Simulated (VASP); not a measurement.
# ScPt3 (Pm-3m) in VASP: notebook, part 2 of 2

VASP 6.6.1.

### Step 4. Single point, PBEsol (15.34 Å³/atom)

This run uses another cell than the first one, of 15.34 Å³/atom.

File INCAR:

```
SYSTEM = ScPt3
  ALGO = Fast
  EDIFF = 1E-6
  ENCUT = 520
  GGA = PS
  ISIF = 2
  ISMEAR = 0
  LASPH = .True.
  LCHARG = .False.
  LREAL = .False.
  LWAVE = .False.
  NBANDS = 28
  NELM = 100
  PREC = Accurate
  SIGMA = 0.05
```

File KPOINTS:

```
k-points
0
Gamma
  8 8 8
  0 0 0
```

File POSCAR:

```
ScPt3
1.0
    3.9441962105      0.0000000000      0.0000000000
    0.0000000000      3.9441962105      0.0000000000
    0.0000000000      0.0000000000      3.9441962105
Sc Pt
1 3
Direct
    0.0000000000      0.0000000000      0.0000000000
    0.0000000000      0.5000000000      0.5000000000
    0.5000000000      0.5000000000      0.0000000000
    0.5000000000      0.0000000000      0.5000000000
```

Potentials or basis: VASP PAW PBE potentials, release 64 (Sc_sv, Pt).

Command:

```console
> cat potpaw_PBE.64/Sc_sv/POTCAR potpaw_PBE.64/Pt/POTCAR > POTCAR
> mpirun -np 1 vasp_std > vasp.out
```

OUTCAR:

```text
SYSTEM = ScPt3
   EDIFF = 1E-6
   ENCUT = 520
   GGA = PS
   ISIF = 2
   ISMEAR = 0
   LASPH = .True.
   LREAL = .False.
   NELM = 100
   PREC = Accurate

 ion  position               nearest neighbor table
   1  0.000  0.000  0.000-   2 2.79   3 2.79   4 2.79   2 2.79   4 2.79   2 2.79   3 2.79   2 2.79
                             3 2.79   4 2.79   4 2.79   3 2.79
   2  0.000  0.500  0.500-   1 2.79   3 2.79   4 2.79   1 2.79   3 2.79   1 2.79   4 2.79   1 2.79
                             3 2.79   4 2.79   3 2.79   4 2.79
   3  0.500  0.500  0.000-   1 2.79   2 2.79   4 2.79   2 2.79   4 2.79   1 2.79   4 2.79   4 2.79
                             1 2.79   2 2.79   2 2.79   1 2.79
   4  0.500  0.000  0.500-   1 2.79   2 2.79   3 2.79   1 2.79   3 2.79   2 2.79   3 2.79   3 2.79
                             1 2.79   2 2.79   1 2.79   2 2.79

  LATTYP: Found a simple cubic cell.
 ALAT       =     3.9441962105

  Lattice vectors:

 A1 = (   3.9441962105,   0.0000000000,   0.0000000000)
 A2 = (   0.0000000000,   3.9441962105,   0.0000000000)
 A3 = (   0.0000000000,   0.0000000000,   3.9441962105)

Analysis of symmetry for initial positions (statically):
=====================================================================
 Subroutine PRICEL returns:
 Original cell was already a primitive cell.

 Routine SETGRP: Setting up the symmetry group for a
 simple cubic supercell.

 Subroutine GETGRP returns: Found 48 space group operations
 (whereof 48 operations were pure point group operations)
 out of a pool of 48 trial point group operations.

The static configuration has the point symmetry O_h .

Analysis of symmetry for dynamics (positions and initial velocities):
=====================================================================
 Subroutine PRICEL returns:
 Original cell was already a primitive cell.

 Routine SETGRP: Setting up the symmetry group for a
 simple cubic supercell.

 Subroutine GETGRP returns: Found 48 space group operations
 (whereof 48 operations were pure point group operations)
 out of a pool of 48 trial point group operations.

The dynamic configuration has the point symmetry O_h .

 Subroutine INISYM returns: Found 48 space group operations
 (whereof 48 operations are pure point group operations),
 and found     1 'primitive' translations

----------------------------------------------------------------------------------------

                                     Primitive cell

  volume of cell :      61.3586

  direct lattice vectors                    reciprocal lattice vectors
     3.944196210  0.000000000  0.000000000     0.253537082  0.000000000  0.000000000
     0.000000000  3.944196210  0.000000000     0.000000000  0.253537082  0.000000000
     0.000000000  0.000000000  3.944196210     0.000000000  0.000000000  0.253537082

  length of vectors
     3.944196210  3.944196210  3.944196210     0.253537082  0.253537082  0.253537082

  position of ions in fractional coordinates (direct lattice)
     0.000000000  0.000000000  0.000000000
     0.000000000  0.500000000  0.500000000
     0.500000000  0.500000000  0.000000000
     0.500000000  0.000000000  0.500000000

  ion indices of the primitive-cell ions
   primitive index   ion index
                 1           1
                 2           2
                 3           3
                 4           4

----------------------------------------------------------------------------------------

 KPOINTS: k-points

Automatic generation of k-mesh.
 Grid dimensions read from file:
 generate k-points for:    8    8    8

 Generating k-lattice:

  Cartesian coordinates                     Fractional coordinates (reciprocal lattice)
     0.031692135  0.000000000  0.000000000     0.125000000  0.000000000  0.000000000
     0.000000000  0.031692135  0.000000000     0.000000000  0.125000000  0.000000000
     0.000000000  0.000000000  0.031692135     0.000000000  0.000000000  0.125000000

  Length of vectors
     0.031692135  0.031692135  0.031692135

  Shift w.r.t. Gamma in fractional coordinates (k-lattice)
     0.000000000  0.000000000  0.000000000

 Subroutine IBZKPT returns following result:
 ===========================================

 Found     35 irreducible k-points:

 Following reciprocal coordinates:
            Coordinates               Weight
  0.000000  0.000000  0.000000      1.000000
  0.125000  0.000000  0.000000      6.000000
  0.250000  0.000000  0.000000      6.000000
  0.375000  0.000000  0.000000      6.000000
  0.500000  0.000000  0.000000      3.000000
  0.125000  0.125000  0.000000     12.000000
[... 16 lines left out ...]
  0.375000  0.375000  0.125000     24.000000
  0.500000  0.375000  0.125000     24.000000
 [... further k-points ...]
   k-points           NKPTS =     35   k-points in BZ     NKDIM =     35   number of bands    NBANDS=     28
   number of dos      NEDOS =    301   number of ions     NIONS =      4
   total plane-waves  NPLWV =  27000
   dimension x,y,z NGX =    30 NGY =   30 NGZ =   30
   dimension x,y,z NGXF=    60 NGYF=   60 NGZF=   60
   ions per type =               1   3
   NGX,Y,Z   is equivalent  to a cutoff of  12.64, 12.64, 12.64 a.u.
   NGXF,Y,Z  is equivalent  to a cutoff of  25.29, 25.29, 25.29 a.u.
 SYSTEM =  ScPt3
   PREC   = accura    normal or accurate (medium, high low for compatibility)
   ISTART =      0    job   : 0-new  1-cont  2-samecut
   ICHARG =      2    charge: 1-file 2-atom 10-const
   ISPIN  =      1    spin polarized calculation?
   LNONCOLLINEAR =      F non collinear calculations
   LSORBIT =      F    spin-orbit coupling
   LASPH  =      T    aspherical Exc in radial PAW
   ENCUT  =  520.0 eV  38.22 Ry    6.18 a.u.   7.33  7.33  7.33*2*pi/ulx,y,z
   NELM   =    100;   NELMIN=  2; NELMDL= -5     # of ELM steps
   EDIFF  = 0.1E-05   stopping-criterion for ELM
   LREAL  =      F    real-space projection
   EDIFFG = 0.1E-04   stopping-criterion for IOM
   NSW    =      0    number of steps for IOM
   IBRION =     -1    ionic relax: 0-MD 1-quasi-New 2-CG
   NFREE  =      0    steps in history (QN), initial steepest desc. (CG)
   ISIF   =      2    stress and relaxation
   ISYM   =      2    0-nonsym 1-usesym 2-fastsym
   POTIM  = 0.5000    time-step for ionic-motion
   TEBEG  =    0.0;   TEEND  =   0.0 temperature during run
   PSTRESS=    0.0 pullay stress
   NELECT =      41.0000    total number of electrons
   NUPDOWN=      -1.0000    fix difference up-down
   EMIN   =  10.00;   EMAX   =-10.00  energy-range for DOS
   EFERMI =   0.00;   METHOD = LEGACY
   ISMEAR =     0;   SIGMA  =   0.05  broadening in eV -4-tet -1-fermi 0-gaus
   EFERMI_NEDOS =   21; number of points for ismear=-14 and -15
   IALGO  =     68    algorithm
   IMIX   =      4    mixing-type and parameters
     AMIX     =   0.40;   BMIX     =  1.00
     AMIX_MAG =   1.60;   BMIX_MAG =  1.00
  volume/ion in A,a.u.               =      15.34       103.52
  Fermi-wavevector in a.u.,A,eV,Ry     =   1.431235  2.704642 27.870630  2.048434
  Thomas-Fermi vector in A             =   2.550994
   LORBIT       =      0    0 simple, 1 ext, 2 COOP (PROOUT), +10 PAW based schemes
   GGA     = PS    functional components
   LHFCALC =     F    Hartree Fock is set to
   AEXX    =    0.0000 exact exchange contribution
   IVDW    =     0    specifies the selected vdW correction
   LEPSILON=     F    determine dielectric tensor
   LRPA    =     F    only Hartree local field effects (RPA)
 non-spin polarized calculation
 RMM-DIIS sequential band-by-band and
 Gauss-broadening in eV      SIGMA  =   0.05
  energy-cutoff  :      520.00
  volume of cell :       61.36
 maximum number of plane-waves:      1675
 NGX is ok and might be reduce to    30
   NGX = 15   NGY = 15   NGZ = 15

 number of electron      41.0000008 magnetization

 Free energy of the ion-electron system (eV)
  ---------------------------------------------------
  ext. energy  EPLUGINS =         0.00000000
  ---------------------------------------------------
  free energy    TOTEN  =       -31.71533245 eV

  energy without entropy =      -31.70949490  energy(sigma->0) =      -31.71241367

 E-fermi :   9.7086     XC(G=0): -13.1791

 val. band max:        9.7080246643   @ k =   0.3750   0.2500   0.2500
 cond. band min:       9.7300495106   @ k =   0.2500   0.2500   0.1250
 fundamental gap:      0.0220248463
 Fermi energy:         9.7085506547

 k-point     1 :       0.0000    0.0000    0.0000
  band No.  band energies     occupation
      1     -38.9293      2.00000
      2     -17.6928      2.00000
      3     -17.6928      2.00000
      4     -17.6928      2.00000
      5       0.4854      2.00000
      6       3.2903      2.00000
[... 733 lines left out ...]
     27      15.0310      0.00000
     28      15.1503      0.00000

 [... further k-points ...]
[... 5 lines left out ...]
  --------------------------------------------------------------------------------------
  -------------------------------------------------------------------------------------
  Total        0.4870251      0.4870251      0.4870251      0.0000000      0.0000000     -0.0000000
  in kB       12.7170499     12.7170499     12.7170499      0.0000000      0.0000000     -0.0000000
  external PRESSURE =      12.7170499 kB  Pullay stress =       0.0000000 kB

 VOLUME and BASIS-vectors are now :
 -----------------------------------------------------------------------------
  energy-cutoff  :      520.00
  volume of cell :       61.36
      direct lattice vectors                 reciprocal lattice vectors
     3.944196210  0.000000000  0.000000000     0.253537082  0.000000000  0.000000000
     0.000000000  3.944196210  0.000000000     0.000000000  0.253537082  0.000000000
     0.000000000  0.000000000  3.944196210     0.000000000  0.000000000  0.253537082

 POSITION                                       TOTAL-FORCE (eV/Angst)
 -----------------------------------------------------------------------------------
      0.00000      0.00000      0.00000         0.000000      0.000000      0.000000
      0.00000      1.97210      1.97210         0.000000      0.000000      0.000000
      1.97210      1.97210      0.00000         0.000000      0.000000      0.000000
      1.97210      0.00000      1.97210         0.000000      0.000000      0.000000
 -----------------------------------------------------------------------------------
    total drift:                                0.000000      0.000000     -0.000000

  FREE ENERGIE OF THE ION-ELECTRON SYSTEM (eV)
  ---------------------------------------------------
  free  energy   TOTEN  =       -31.7153324491 eV

  energy  without entropy=      -31.7094948977  energy(sigma->0) =      -31.71241367
```

It took 28 s on 1 thread of Intel Xeon 6975P-C (Granite Rapids), shared host; peak memory 0.19 GiB.

Results:

```
Free energy            : -31.7153 eV
Pressure               : 1.3 GPa
Band gap on the k mesh : zero (an odd number of electrons rules out a gap without spin polarisation)
```

Levels at points of the mesh, in eV from the Fermi level:
```
           k point  band 18  band 19  band 20  band 21  band 22  band 23  band 24  band 25
(0.00, 0.00, 0.00)     0.52     0.52     0.52     2.45     2.45     2.45     3.46     3.46
(0.50, 0.00, 0.00)    -1.99    -1.96    -0.78     0.52     1.78     1.78     2.80     2.92
(0.50, 0.50, 0.00)    -2.42    -1.66    -1.64    -1.14     2.01     2.01     2.40     2.40
(0.50, 0.50, 0.50)     0.07     0.07     0.07     0.39     0.39     0.39     2.72     2.72
```

Caveat: the PAW data sets were made with another functional, which shifts forces and pressure a little; spin-orbit coupling is left out, which moves the levels of the heavy elements.

### Step 5. Single point, PBEsol (15.42 Å³/atom)

This run uses another cell than the first one, of 15.42 Å³/atom.

File INCAR:

```
PREC     = Accurate       # precision mode
ENCUT    = 520            # plane-wave cutoff, eV
EDIFF    = 1E-6           # SCF threshold, eV
ISMEAR   = 0              # smearing method
SIGMA    = 0.05           # smearing width, eV
LREAL    = False          # projectors in reciprocal space
LASPH    = True           # aspherical terms in the spheres
NELM     = 60             # most SCF steps
ALGO     = Normal         # electronic algorithm
ISIF     = 2              # what is computed and relaxed
LWAVE    = False          # write WAVECAR
LCHARG   = True           # write CHGCAR
GGA      = PS             # functional
LELF     = True           # ELF
LVHAR    = True         
NBANDS   = 28             # bands
```

File KPOINTS:

```
Automatic mesh
0
Gamma
  8 8 8
```

File POSCAR:

```
ScPt3
1.0
    3.9514806489      0.0000000000      0.0000000000
    0.0000000000      3.9514806489      0.0000000000
    0.0000000000      0.0000000000      3.9514806489
Sc Pt
1 3
Direct
    0.0000000000      0.0000000000      0.0000000000
    0.0000000000      0.5000000000      0.5000000000
    0.5000000000      0.5000000000      0.0000000000
    0.5000000000      0.0000000000      0.5000000000
```

Command:

```console
> cat potpaw_PBE.64/Sc_sv/POTCAR potpaw_PBE.64/Pt/POTCAR > POTCAR
> mpirun -np 1 vasp_std > vasp.out
```

It took 26 s on 1 thread of Intel Xeon 6975P-C (Granite Rapids), shared host; peak memory 0.2 GiB.

It converged, with:

* Free energy: -31.7170 eV
* Pressure: 0.0 GPa
* Band gap on the k mesh: zero (an odd number of electrons rules out a gap without spin polarisation)

Levels at points of the mesh, in eV from the Fermi level:
```csv
k point,band 17,band 18,band 19,band 20,band 21,band 22,band 23,band 24,band 25,band 26
"(0.00, 0.00, 0.00)",0.03,0.51,0.51,0.51,2.44,2.44,2.44,3.43,3.43,4.55
"(0.50, 0.00, 0.00)",-1.98,-1.98,-1.94,-0.78,0.52,1.78,1.78,2.79,2.91,4.45
"(0.50, 0.50, 0.00)",-2.40,-2.40,-1.64,-1.63,-1.13,1.99,1.99,2.39,2.39,2.94
"(0.50, 0.50, 0.50)",-0.37,0.07,0.07,0.07,0.39,0.39,0.39,2.70,2.70,2.70
```

Caveat: the PAW data sets were made with another functional, which shifts forces and pressure a little; spin-orbit coupling is left out, which moves the levels of the heavy elements.

### Step 6. Single point, PBEsol

This run uses another cell than the first one, of 15.61 Å³/atom.

File INCAR:

```
SYSTEM = ScPt3
PREC     = Accurate       ! precision mode
ENCUT    = 520            ! plane-wave cutoff, eV
EDIFF    = 1E-7           ! SCF threshold, eV
ISMEAR   = 0              ! smearing method
SIGMA    = 0.05           ! smearing width, eV
LREAL    = .False.        ! projectors in reciprocal space
LASPH    = .True.         ! aspherical terms in the spheres
NELM     = 100            ! most SCF steps
ALGO     = Normal         ! electronic algorithm
ISIF     = 2              ! what is computed and relaxed
LWAVE    = .False.        ! write WAVECAR
LCHARG   = .True.         ! write CHGCAR
GGA      = PS             ! functional
LELF     = .True.         ! ELF
LVHAR    = .True.       
NBANDS   = 28             ! bands
```

File KPOINTS:

```
regular mesh
0
Gamma
  8 8 8
  0 0 0
```

File POSCAR:

```
ScPt3
1.0
    3.9671342841      0.0000000000      0.0000000000
    0.0000000000      3.9671342841      0.0000000000
    0.0000000000      0.0000000000      3.9671342841
Sc Pt
1 3
Direct
    0.0000000000      0.0000000000      0.0000000000
    0.0000000000      0.5000000000      0.5000000000
    0.5000000000      0.5000000000      0.0000000000
    0.5000000000      0.0000000000      0.5000000000
```

Potentials or basis: VASP PAW PBE potentials, release 64 (Sc_sv, Pt).

Command:

```console
> cat potpaw_PBE.64/Sc_sv/POTCAR potpaw_PBE.64/Pt/POTCAR > POTCAR
> mpirun -np 1 vasp_std > vasp.out
```

It took 30 s on 1 thread of Intel Xeon 6975P-C (Granite Rapids), shared host; peak memory 0.2 GiB.

Results (log left out):

```
Free energy            : -31.7115 eV
Pressure               : -2.6 GPa
Band gap on the k mesh : zero (an odd number of electrons rules out a gap without spin polarisation)
```

Levels at points of the mesh, in eV from the Fermi level:
```
           k point  band 19  band 20  band 21  band 22  band 23  band 24
(0.00, 0.00, 0.00)     0.50     0.50     2.43     2.43     2.43     3.38
(0.50, 0.00, 0.00)    -1.91    -0.77     0.50     1.77     1.77     2.75
(0.50, 0.50, 0.00)    -1.61    -1.60    -1.10     1.95     1.95     2.37
(0.50, 0.50, 0.50)     0.06     0.06     0.39     0.39     0.39     2.66
```

Caveat: the PAW data sets were made with another functional, which shifts forces and pressure a little; spin-orbit coupling is left out, which moves the levels of the heavy elements.

### Step 7. The runs side by side

| cell | gap on the mesh (eV) | pressure (GPa) |
| --- | --- | --- |
| a = 3.898 Å, 4 atoms | none | 10.3 |
| a = 3.925 Å, 4 atoms | none | 4.8 |
| a = 3.944 Å, 4 atoms | none | 1.3 |
| a = 3.951 Å, 4 atoms | none | 0.0 |
| a = 3.967 Å, 4 atoms | none | -2.6 |

Alike in all rows: task single point; level PBEsol; potentials or basis VASP PAW PBE potentials, release 64 (Sc_sv, Pt); no spin polarisation; k mesh 8 × 8 × 8; cutoff (eV) 520; smearing gaussian 0.05 eV.

Caveats: the PAW data sets were made with another functional, which shifts forces and pressure a little; spin-orbit coupling is left out, which moves the levels of the heavy elements; the cell stands under pressure (at least some runs).

Absolute energies hang on the potentials; compare differences alone.
